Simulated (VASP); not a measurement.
Calculation: PBEsol GGA, VASP's PBE PAW potentials (set 64) (plane waves; VASP 6.6.1).

A VASP calculation is set up with these files.

### POSCAR
```
TaS2
1
    3.3134428182    -0.0000000428    -0.0000000000
   -1.6567209849     2.8695256890     0.0000000000
    0.0000000000    -0.0000000000     5.9069942065
Ta S
1 2
Direct
  0.0000000000   0.0000000000   0.0000000000
  0.3333330000   0.6666670000   0.2617262027
  0.6666670000   0.3333330000   0.7382737973
```

INCAR:
```
SYSTEM = TaS2
PREC = Accurate
ENCUT = 400
EDIFF = 1E-6
NELM = 100
ALGO = Normal
LREAL = .FALSE.
LASPH = .TRUE.
ISMEAR = 1
SIGMA = 0.1
GGA = PS
LMAXMIX = 6
LWAVE = .FALSE.
LCHARG = .FALSE.
IBRION = 2
ISIF = 3
NSW = 60
EDIFFG = -0.01
```

KPOINTS:
```
Automatic mesh
0
Gamma
11 11 6
0 0 0
```

POTCAR, in this order: Ta_pv S (PBE.64 set). Program: vasp_std.

Output of the run:

**OSZICAR**
```
       N       E                     dE             d eps       ncg     rms          rms(c)
DAV:   1     0.127816383252E+03    0.12782E+03   -0.10296E+04  2536   0.113E+03
DAV:   2    -0.205847628193E+02   -0.14840E+03   -0.14656E+03  3220   0.290E+02
DAV:   3    -0.259485975290E+02   -0.53638E+01   -0.52900E+01  3451   0.552E+01
DAV:   4    -0.260066295827E+02   -0.58032E-01   -0.57992E-01  3330   0.624E+00
DAV:   5    -0.260077524411E+02   -0.11229E-02   -0.11227E-02  3532   0.795E-01    0.205E+01
DAV:   6    -0.247218934321E+02    0.12859E+01   -0.65507E+00  2968   0.167E+01    0.109E+01
DAV:   7    -0.245941477333E+02    0.12775E+00   -0.91387E-01  3030   0.566E+00    0.421E+00
DAV:   8    -0.245764470163E+02    0.17701E-01   -0.15373E-01  3405   0.276E+00    0.934E-01
DAV:   9    -0.245740542654E+02    0.23928E-02   -0.71071E-03  3276   0.651E-01    0.421E-01
DAV:  10    -0.245736621949E+02    0.39207E-03   -0.40596E-03  3248   0.436E-01    0.801E-02
DAV:  11    -0.245736748363E+02   -0.12641E-04   -0.33032E-04  3367   0.121E-01    0.377E-02
DAV:  12    -0.245736873326E+02   -0.12496E-04   -0.61134E-05  3318   0.617E-02    0.163E-02
DAV:  13    -0.245736847783E+02    0.25544E-05   -0.20389E-05  3283   0.324E-02    0.434E-03
DAV:  14    -0.245736848669E+02   -0.88609E-07   -0.95887E-07  2226   0.810E-03
   1 F= -.24573685E+02 E0= -.24573167E+02  d E =-.245737E+02
       N       E                     dE             d eps       ncg     rms          rms(c)
DAV:   1    -0.245747991185E+02   -0.11143E-02   -0.39362E-02  2786   0.177E+00    0.194E-01
DAV:   2    -0.245742158043E+02    0.58331E-03   -0.19530E-03  3325   0.343E-01    0.770E-02
DAV:   3    -0.245740606830E+02    0.15512E-03   -0.44880E-04  3094   0.183E-01    0.345E-02
DAV:   4    -0.245740499954E+02    0.10688E-04   -0.33545E-05  3353   0.421E-02    0.246E-02
DAV:   5    -0.245740478413E+02    0.21540E-05   -0.42379E-06  3003   0.144E-02    0.114E-02
DAV:   6    -0.245740464833E+02    0.13580E-05   -0.12545E-06  1883   0.101E-02    0.159E-03
DAV:   7    -0.245740464481E+02    0.35229E-07   -0.17041E-07  1512   0.375E-03
   2 F= -.24574046E+02 E0= -.24573536E+02  d E =-.361581E-03
       N       E                     dE             d eps       ncg     rms          rms(c)
DAV:   1    -0.245744344645E+02   -0.38798E-03   -0.16871E-02  2744   0.116E+00    0.127E-01
DAV:   2    -0.245741866831E+02    0.24778E-03   -0.84427E-04  3276   0.225E-01    0.503E-02
DAV:   3    -0.245741203885E+02    0.66295E-04   -0.19097E-04  3080   0.119E-01    0.226E-02
DAV:   4    -0.245741155489E+02    0.48396E-05   -0.14455E-05  3353   0.276E-02    0.161E-02
DAV:   5    -0.245741142781E+02    0.12707E-05   -0.16792E-06  2021   0.936E-03    0.722E-03
DAV:   6    -0.245741134291E+02    0.84902E-06   -0.66791E-07  1589   0.742E-03
   3 F= -.24574113E+02 E0= -.24573616E+02  d E =-.428562E-03
       N       E                     dE             d eps       ncg     rms          rms(c)
DAV:   1    -0.245742692477E+02   -0.15497E-03   -0.20092E-02  2520   0.867E-01    0.117E-01
DAV:   2    -0.245742517494E+02    0.17498E-04   -0.13449E-03  2709   0.246E-01    0.566E-02
DAV:   3    -0.245742457317E+02    0.60176E-05   -0.41796E-05  3528   0.481E-02    0.302E-02
DAV:   4    -0.245742424271E+02    0.33047E-05   -0.27225E-05  2975   0.297E-02    0.775E-03
DAV:   5    -0.245742420392E+02    0.38786E-06   -0.22096E-06  2036   0.110E-02
   4 F= -.24574242E+02 E0= -.24573754E+02  d E =-.128610E-03
       N       E                     dE             d eps       ncg     rms          rms(c)
DAV:   1    -0.245742621314E+02   -0.19704E-04   -0.40286E-03  2520   0.388E-01    0.535E-02
DAV:   2    -0.245742591690E+02    0.29624E-05   -0.26877E-04  2716   0.110E-01    0.263E-02
DAV:   3    -0.245742580611E+02    0.11079E-05   -0.82656E-06  3556   0.214E-02    0.143E-02
DAV:   4    -0.245742575840E+02    0.47701E-06   -0.56949E-06  2709   0.136E-02
   5 F= -.24574258E+02 E0= -.24573774E+02  d E =-.144155E-03
       N       E                     dE             d eps       ncg     rms          rms(c)
DAV:   1    -0.245743497025E+02   -0.91641E-04   -0.27314E-03  2527   0.398E-01    0.436E-02
DAV:   2    -0.245743188496E+02    0.30853E-04   -0.25960E-04  2731   0.121E-01    0.281E-02
DAV:   3    -0.245743138833E+02    0.49663E-05   -0.12727E-05  3284   0.246E-02    0.118E-02
DAV:   4    -0.245743115261E+02    0.23572E-05   -0.84275E-06  2821   0.185E-02    0.489E-03
DAV:   5    -0.245743112527E+02    0.27341E-06   -0.47591E-07  1442   0.514E-03
   6 F= -.24574311E+02 E0= -.24573830E+02  d E =-.536686E-04
       N       E                     dE             d eps       ncg     rms          rms(c)
DAV:   1    -0.245748101647E+02   -0.49864E-03   -0.24514E-02  2520   0.120E+00    0.133E-01
DAV:   2    -0.245745260500E+02    0.28411E-03   -0.23456E-03  2691   0.364E-01    0.852E-02
DAV:   3    -0.245744794299E+02    0.46620E-04   -0.11570E-04  3304   0.739E-02    0.357E-02
DAV:   4    -0.245744584840E+02    0.20946E-04   -0.76177E-05  2842   0.552E-02    0.142E-02
DAV:   5    -0.245744575916E+02    0.89239E-06   -0.48703E-06  3256   0.156E-02
   7 F= -.24574458E+02 E0= -.24573985E+02  d E =-.200008E-03
       N       E                     dE             d eps       ncg     rms          rms(c)
DAV:   1    -0.245760978452E+02   -0.16394E-02   -0.97998E-02  2520   0.239E+00    0.266E-01
DAV:   2    -0.245749595520E+02    0.11383E-02   -0.93881E-03  2699   0.728E-01    0.171E-01
DAV:   3    -0.245747712520E+02    0.18830E-03   -0.46263E-04  3298   0.147E-01    0.721E-02
DAV:   4    -0.245746870558E+02    0.84196E-04   -0.31230E-04  2814   0.111E-01    0.285E-02
DAV:   5    -0.245746850966E+02    0.19592E-05   -0.19810E-05  3425   0.311E-02    0.172E-02
DAV:   6    -0.245746841624E+02    0.93428E-06   -0.28205E-06  2640   0.115E-02
   8 F= -.24574684E+02 E0= -.24574230E+02  d E =-.426578E-03
       N       E                     dE             d eps       ncg     rms          rms(c)
DAV:   1    -0.245804903013E+02   -0.58052E-02   -0.38887E-01  2520   0.476E+00    0.537E-01
DAV:   2    -0.245759838168E+02    0.45065E-02   -0.37616E-02  2706   0.146E+00    0.342E-01
DAV:   3    -0.245752382379E+02    0.74558E-03   -0.18419E-03  3271   0.294E-01    0.146E-01
DAV:   4    -0.245749014213E+02    0.33682E-03   -0.12942E-03  2842   0.225E-01    0.564E-02
DAV:   5    -0.245748965131E+02    0.49082E-05   -0.76760E-05  3382   0.605E-02    0.346E-02
DAV:   6    -0.245748957741E+02    0.73905E-06   -0.11525E-05  3003   0.228E-02    0.111E-02
DAV:   7    -0.245748938844E+02    0.18896E-05   -0.55673E-06  2835   0.139E-02    0.491E-03
DAV:   8    -0.245748937824E+02    0.10198E-06   -0.95356E-07  1400   0.658E-03
   9 F= -.24574894E+02 E0= -.24574482E+02  d E =-.636198E-03
```

**OUTCAR**
```
------------------------ aborting loop because EDIFF is reached ----------------------------------------
  FORCE on cell =-STRESS in cart. coord.  units (eV):
  Direction    XX          YY          ZZ          XY          YZ          ZX
  --------------------------------------------------------------------------------------
  Total       -0.0038724     -0.0038724      0.0002086     -0.0000000      0.0000000      0.0000000
  in kB       -0.1088858     -0.1088858      0.0058667     -0.0000000      0.0000000      0.0000000
  external PRESSURE =      -0.0706350 kB  Pullay stress =       0.0000000 kB
  volume of cell :       56.98
      direct lattice vectors                 reciprocal lattice vectors
     3.320455426 -0.000000042  0.000000000     0.301163509  0.173876786 -0.000000000
    -1.660227287  2.875598786 -0.000000000     0.000000004  0.347753662  0.000000000
     0.000000000 -0.000000000  5.967453711    -0.000000000 -0.000000000  0.167575661
  FREE ENERGIE OF THE ION-ELECTRON SYSTEM (eV)
  ---------------------------------------------------
  free  energy   TOTEN  =       -24.5748937824 eV

  energy  without entropy=      -24.5736570240  energy(sigma->0) =      -24.57448153

 reached required accuracy - stopping structural energy minimisation
```
(Selected blocks of OUTCAR.)

### CONTCAR
```
TaS2
   1.00000000000000
     3.3204554264659354   -0.0000000419543693    0.0000000000000001
    -1.6602272873244013    2.8755987855645642   -0.0000000000000000
     0.0000000000000002   -0.0000000000000001    5.9674537111922055
  Ta              S
     1     2
Direct
     0.0000000000000000    0.0000000000000000    0.0000000000000000
     0.3333330000000032    0.6666669999999968    0.2581602869492461
     0.6666669999999968    0.3333330000000032    0.7418397130507538
```

Without a dispersion term in the relaxation, distances and binding between the weakly bound layers, chains or molecules are unreliable, and so is what depends on them.

The structure was generated: TaS2 was put into the CdI2 type (P-3m1), which need not be its known phase. This run relaxes it. Symmetry was kept, so distortions that lower it aren't found. The start is the result of an earlier pass. The electron count is odd and the run is not spin-polarised, which forces a metal.
